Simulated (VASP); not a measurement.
Here is the system:

```xyz
8
Lattice="4.6645 0.0000 0.0000 0.0000 4.6645 0.0000 0.0000 0.0000 4.6645" Properties=species:S:1:pos:R:3 pbc="T T T"
Si     0.7551     1.5772     3.0873
Si     3.0873     0.7551     1.5772
Si     3.9094     3.9094     3.9094
Si     1.5772     3.0873     0.7551
Ru     4.0526     2.9441     1.7204
Ru     1.7204     4.0526     2.9441
Ru     0.6119     0.6119     0.6119
Ru     2.9441     1.7204     4.0526
```

These are LDA (Ceperley-Alder, Perdew-Zunger), VASP's LDA PAW potentials (set 64) (plane waves; VASP) values and carry that method's errors. Numerical set-up: 400 eV cut-off, 11×11×11 Γ-centred mesh, Gaussian smearing of 0.010 eV, potentials Si Ru_pv.

Task: Estimate the energy per atom (σ→0).

Result: 
```
Property                        Value
---------------------  --------------
energy per atom (σ→0)  -9.019 eV/atom
```

Total energies compare only between runs with the same potentials, cut-off and functional.

The compound is RuSi in the B20 structure. It was relaxed first.
